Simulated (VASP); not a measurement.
# H-terminated Si(111): relaxation, ionisation energy and affinity, part 2 of 3

Where do the bulk band edges lie against the vacuum outside H-terminated Si(111)?

VASP 6.6.1, plane waves and PAW; the level of theory is named at each step.

So far, gap on the k-mesh (eV): step 3 (band edges of the bulk) 0.614.

**4. Relaxing the slab**

This step: PBE; plane waves and PAW (Si, H) (VASP 6.6.1).

System of this step: H-terminated Si(111). The cell holds 10 atoms: 8 Si and 2 H. Cell: a = 3.867 Å, b = 3.867 Å, c = 29.201 Å, α = 90.0°, β = 90.0°, γ = 60.0°. It derives from Si. 8 layers of Si at this functional's lattice, H on top and H below. Vacuum lies along c.

All atoms relax at the fixed cell.

INCAR

```
SYSTEM = Si4H
PREC = Normal
ENCUT = 320
EDIFF = 1E-05
NELM = 120
ISMEAR = 0
SIGMA = 0.03
LREAL = .FALSE.
ALGO = Fast
GGA = PE
NBANDS = 27
LORBIT = 11
LWAVE = .FALSE.
LCHARG = .FALSE.
KPAR = 4
IBRION = 2
NSW = 60
ISIF = 2
EDIFFG = -0.03
POTIM = 0.4
MAXMIX = 40
IDIPOL = 3
LDIPOL = .TRUE.
DIPOL = 0.5 0.5 0.5
```

POSCAR

```
Si4H
1.0
    3.8669468309      0.0000000000      0.0000000000
    1.9334734154      3.3488741906      0.0000000000
    0.0000000000      0.0000000000     29.2013838146
Si H
8 2
Direct
    0.6666666700      0.6666666700      0.3242997000
    0.0000000000      0.0000000000      0.3513305200
    0.0000000000      0.0000000000      0.4324229600
    0.3333333300      0.3333333300      0.4594537800
    0.3333333300      0.3333333300      0.5405462200
    0.6666666700      0.6666666700      0.5675770400
    0.6666666700      0.6666666700      0.6486694800
    0.0000000000      0.0000000000      0.6757003000
    0.6666666700      0.6666666700      0.2739596200
    0.0000000000      0.0000000000      0.7260403800
```

KPOINTS

```
Automatic mesh
0
Gamma
9 9 1
0 0 0
```

Potentials, in the order of the species: Si and H (PBE family, release 64).

Run with:

```console
mpirun -np 4 vasp_std
```

The program printed:

```text
[banner, memory and clock lines left out]
running    4 mpi-ranks, on    1 nodes
 distrk:  each k-point on    1 cores,    4 groups
 distr:  one band on    1 cores,    1 groups

 POSCAR found type information on POSCAR SiH
 POSCAR found :  2 types and      10 ions
 LDA part: xc-table for (Slater+PW92), standard interpolation
 POSCAR, INCAR and KPOINTS ok, starting setup
 FFT: planning ... GRIDC
 FFT: planning ... GRID_SOFT
 FFT: planning ... GRID
 WAVECAR not read
 entering main loop
       N       E                     dE             d eps       ncg     rms          rms(c)
DAV:   1     0.106687994309E+03    0.10669E+03   -0.88746E+03   648   0.641E+02
DAV:   2    -0.412610165252E+02   -0.14795E+03   -0.14040E+03   911   0.143E+02
DAV:   3    -0.509683949398E+02   -0.97074E+01   -0.95952E+01   759   0.380E+01
DAV:   4    -0.512622922139E+02   -0.29390E+00   -0.29320E+00   997   0.814E+00
DAV:   5    -0.512705816859E+02   -0.82895E-02   -0.82872E-02   949   0.123E+00    0.109E+01
RMM:   6    -0.503693366472E+02    0.90125E+00   -0.43222E-01   648   0.237E+00    0.651E+00
RMM:   7    -0.499392714225E+02    0.43007E+00   -0.11868E+00   680   0.409E+00    0.644E-01
RMM:   8    -0.499318384488E+02    0.74330E-02   -0.10009E-01   661   0.134E+00    0.249E-01
RMM:   9    -0.499311589562E+02    0.67949E-03   -0.22538E-02   690   0.644E-01    0.215E-01
RMM:  10    -0.499304416730E+02    0.71728E-03   -0.60182E-03   689   0.340E-01    0.135E-01
RMM:  11    -0.499299064657E+02    0.53521E-03   -0.30906E-03   663   0.210E-01    0.560E-02
RMM:  12    -0.499299770177E+02   -0.70552E-04   -0.10314E-03   748   0.125E-01    0.360E-02
RMM:  13    -0.499307665321E+02   -0.78951E-03   -0.27299E-04   644   0.707E-02    0.208E-02
RMM:  14    -0.499310121692E+02   -0.24564E-03   -0.12581E-04   600   0.432E-02    0.125E-02
RMM:  15    -0.499313342884E+02   -0.32212E-03   -0.60725E-05   534   0.298E-02    0.765E-03
RMM:  16    -0.499313812886E+02   -0.47000E-04   -0.14870E-05   474   0.164E-02    0.430E-03
RMM:  17    -0.499314399475E+02   -0.58659E-04   -0.54867E-06   442   0.104E-02    0.386E-03
RMM:  18    -0.499314717814E+02   -0.31834E-04   -0.37448E-06   427   0.780E-03    0.284E-03
RMM:  19    -0.499314928585E+02   -0.21077E-04   -0.18891E-06   378   0.526E-03    0.905E-04
RMM:  20    -0.499315013065E+02   -0.84480E-05   -0.50113E-07   294   0.364E-03
   1 F= -.49931501E+02 E0= -.49931501E+02  d E =-.499315E+02
 curvature:   0.00 expect dE= 0.000E+00 dE for cont linesearch  0.000E+00
 trial: gam= 0.00000 g(F)=  0.795E-01 g(S)=  0.000E+00 ort = 0.000E+00 (trialstep = 0.100E+01)
 search vector abs. value=  0.795E-01
 bond charge predicted
       N       E                     dE             d eps       ncg     rms          rms(c)
DAV:   1    -0.499466292637E+02   -0.15136E-01   -0.10156E+00   722   0.474E+00    0.515E-01
RMM:   2    -0.499512713115E+02   -0.46420E-02   -0.62891E-02   656   0.131E+00    0.304E-01
RMM:   3    -0.499518247063E+02   -0.55339E-03   -0.88489E-03   680   0.542E-01    0.158E-01
RMM:   4    -0.499516734711E+02    0.15124E-03   -0.24970E-03   700   0.269E-01    0.125E-01
RMM:   5    -0.499517534865E+02   -0.80015E-04   -0.74004E-04   660   0.128E-01    0.421E-02
RMM:   6    -0.499518160384E+02   -0.62552E-04   -0.20810E-04   700   0.684E-02    0.157E-02
RMM:   7    -0.499518245847E+02   -0.85463E-05   -0.31944E-05   500   0.245E-02
   2 F= -.49951825E+02 E0= -.49951825E+02  d E =-.203233E-01
[...]
3 F= -.49957607E+02 E0= -.49957607E+02  d E =-.261057E-01
[...]
4 F= -.49957601E+02 E0= -.49957601E+02  d E =-.260994E-01
 curvature:  -0.37 expect dE=-0.891E-04 dE for cont linesearch -0.992E-05
 ZBRENT: accuracy reached
 trial: gam= 0.02124 g(F)=  0.238E-03 g(S)=  0.000E+00 ort =-0.145E-02 (trialstep = 0.937E+00)
 search vector abs. value=  0.212E-03
 bond charge predicted
       N       E                     dE             d eps       ncg     rms          rms(c)
DAV:   1    -0.499577260037E+02   -0.12674E-03   -0.18715E-03   724   0.186E-01    0.204E-02
RMM:   2    -0.499577366254E+02   -0.10622E-04   -0.15226E-04   660   0.585E-02    0.300E-02
RMM:   3    -0.499577439792E+02   -0.73538E-05   -0.43349E-05   604   0.323E-02
   5 F= -.49957744E+02 E0= -.49957744E+02  d E =-.143272E-03
 trial-energy change:   -0.000143  1 .order   -0.000133   -0.000194   -0.000072
 step:   1.4856(harm=  1.4856)  dis= 0.00235  next Energy=   -49.957754 (dE=-0.154E-03)
 reached required accuracy - stopping structural energy minimisation
```

Run time: 25 s. Hardware: 4 MPI ranks of AMD EPYC 7R43, shared host; peak memory 0.83 GiB.

From OUTCAR (step 4):

```text
  LATTYP: Found a hexagonal cell.
 ALAT       =     3.8669468308
 C/A-ratio  =     7.5515348651

 Subroutine GETGRP returns: Found 12 space group operations
 (whereof  6 operations were pure point group operations)

The static configuration has the point symmetry C_3v.
 The point group associated with its full space group is D_3d.

 Found     12 irreducible k-points:

   k-points           NKPTS =     12   k-points in BZ     NKDIM =     12   number of bands    NBANDS=     27

   dimension x,y,z NGX =    18 NGY =   18 NGZ =  128
   dimension x,y,z NGXF=    36 NGYF=   36 NGZF=  256

   ENCUT  =  320.0 eV  23.52 Ry    4.85 a.u.   5.64  5.64 42.59*2*pi/ulx,y,z

   NELECT =      34.0000    total number of electrons

 dipolmoment           0.000000      0.000000     -0.000000 electrons x Angstroem

 E-fermi :  -0.0734

 k-point     1 :       0.0000    0.0000    0.0000
  band No.  band energies     occupation
    ...
     13      -0.9594      2.00000
     14      -0.5917      2.00000
     15      -0.5917      2.00000
     16      -0.2503      2.00000
     17      -0.2503      2.00000
     18       1.4267      0.00000
     19       1.6495      0.00000
     20       2.0172      0.00000
     21       2.3560      0.00000
     22       2.6989      0.00000
    ...

 k-point     2 :       0.1111   -0.0000    0.0000
  band No.  band energies     occupation
    ...
     13      -1.2310      2.00000
     14      -1.1546      2.00000
     15      -1.0315      2.00000
     16      -0.8079      2.00000
     17      -0.4247      2.00000
     18       2.0837      0.00000
     19       2.1152      0.00000
     20       2.2973      0.00000
     21       2.6413      0.00000
     22       2.8215      0.00000
    ...

  Total       -0.2193815     -0.2193815     -0.6569948      0.0000000     -0.0000000      0.0000000
  in kB       -0.9294803     -0.9294803     -2.7835694      0.0000000     -0.0000000      0.0000000
  external PRESSURE =      -1.5475100 kB  Pullay stress =       0.0000000 kB

  energy-cutoff  :      320.00
  volume of cell :      378.16
      direct lattice vectors                 reciprocal lattice vectors
     3.866946831  0.000000000  0.000000000     0.258601952 -0.149303907  0.000000000
     1.933473415  3.348874191  0.000000000     0.000000000  0.298607814  0.000000000
     0.000000000  0.000000000 29.201383815     0.000000000  0.000000000  0.034244952

 POSITION                                       TOTAL-FORCE (eV/Angst)
 -----------------------------------------------------------------------------------
      3.86695      2.23258      9.49179        -0.000000      0.000000     -0.002250
      0.00000      0.00000     10.25629        -0.000000     -0.000000      0.010801
      0.00000      0.00000     12.62468        -0.000000     -0.000000     -0.010478
      1.93347      1.11629     13.41682         0.000000      0.000000     -0.009134
      1.93347      1.11629     15.78456        -0.000000      0.000000      0.009134
      3.86695      2.23258     16.57670         0.000000      0.000000      0.010478
      3.86695      2.23258     18.94509        -0.000000      0.000000     -0.010801
      0.00000      0.00000     19.70959         0.000000      0.000000      0.002250
      3.86695      2.23258      7.98454         0.000000     -0.000000      0.026145
      0.00000      0.00000     21.21685        -0.000000      0.000000     -0.026145
 -----------------------------------------------------------------------------------
    total drift:                               -0.000002     -0.000001     -0.000004

  FREE ENERGIE OF THE ION-ELECTRON SYSTEM (eV)
  ---------------------------------------------------
  free  energy   TOTEN  =       -49.9577439792 eV

  energy  without entropy=      -49.9577439792  energy(sigma->0) =      -49.95774398

 vacuum level on the upper side and lower side of the slab         4.234         4.234

 total charge
# of ion       s       p       d       tot
------------------------------------------
    1        0.742   0.960   0.000   1.702
    2        0.747   0.947   0.000   1.694
    3        0.749   0.932   0.000   1.681
    4        0.750   0.931   0.000   1.681
    5        0.750   0.931   0.000   1.681
    6        0.749   0.932   0.000   1.681
    7        0.747   0.947   0.000   1.694
    8        0.742   0.960   0.000   1.702
    9        0.559   0.012   0.000   0.572
   10        0.559   0.012   0.000   0.572
--------------------------------------------------
tot          7.096   7.564   0.000  14.660

[... 1 part as in an earlier step ...]

[... 7 further parts left out ...]
```

CONTCAR:

```
Si4H
   1.00000000000000
     3.8669468308999999    0.0000000000000000    0.0000000000000000
     1.9334734154000000    3.3488741906000001    0.0000000000000000
     0.0000000000000000    0.0000000000000000   29.2013838145999998
  Si              H
     8     2
Direct
     0.6666666699999979    0.6666666699999979    0.3250460477787446
     0.0000000000000000    0.0000000000000000    0.3512263299213734
     0.0000000000000000    0.0000000000000000    0.4323315586625748
     0.3333333300000021    0.3333333300000021    0.4594584913829950
     0.3333333300000021    0.3333333300000021    0.5405415086170050
     0.6666666699999979    0.6666666699999979    0.5676684413374252
     0.6666666699999979    0.6666666699999979    0.6487736700786266
     0.0000000000000000    0.0000000000000000    0.6749539522212553
     0.6666666699999979    0.6666666699999979    0.2734300790089944
     0.0000000000000000    0.0000000000000000    0.7265699209910057
```

The run keeps the 12 symmetry operations of its start, so it cannot find a distortion of lower symmetry.

Step by step:

```tsv
step	energy less that of the first step (eV)	largest force (eV/Å)
1	0.0000	0.8030
2	-0.0203	0.3337
3	-0.0261	0.0404
4	-0.0261	0.0401
5	-0.0262	0.0261
```

The atoms that moved most (Å):

```tsv
atom	dx	dy	dz	length
Si8	0.000	0.000	-0.022	0.022
Si1	0.000	0.000	0.022	0.022
H9	0.000	0.000	-0.015	0.015
H10	0.000	0.000	0.015	0.015
```

The relaxed structure:

```xyz
10
Lattice="3.8669 0.0000 0.0000 1.9335 3.3489 0.0000 0.0000 0.0000 29.2014" Properties=species:S:1:pos:R:3
Si    3.8669    2.2326    9.4918
Si    0.0000    0.0000   10.2563
Si    0.0000    0.0000   12.6247
Si    1.9335    1.1163   13.4168
Si    1.9335    1.1163   15.7846
Si    3.8669    2.2326   16.5767
Si    3.8669    2.2326   18.9451
Si    0.0000    0.0000   19.7096
H     3.8669    2.2326    7.9845
H     0.0000    0.0000   21.2168
```

Numbers from this step:

| Item | Value |
| --- | --- |
| electronic cycles | 38 |
| electrons | 34 |
| free energy (TOTEN) | -49.96 eV |
| Fermi energy | -0.0734 eV |
| dipole moment | 0, 0, 0 e·Å |
| gap on the k-mesh | 1.008 eV |
| least direct gap on the k-mesh | 1.677 eV |

The run ended after 5 ionic steps, 0.026 eV below its first step, once the forces on the free atoms met EDIFFG = -0.03.

[end of part 2 of 3]

[Lines on the potential files, build, host, timing and source positions are cut from VASP's logs without a mark.]

[Logs are printed without paths, hosts, clocks, repeated set-up lines and the standing remarks that a program may print on its own settings, such as how far it seeks lower states.]

[Hosts, paths, dates, database ids (printed as entryN), source tags and the programs' standing remarks are cut or masked in the printed files.]

[Runs that stopped without an error message from VASP are left out.]

[In band tables of VASP the shares of atoms and orbitals are scaled to a sum of 1 inside the atoms' spheres.]
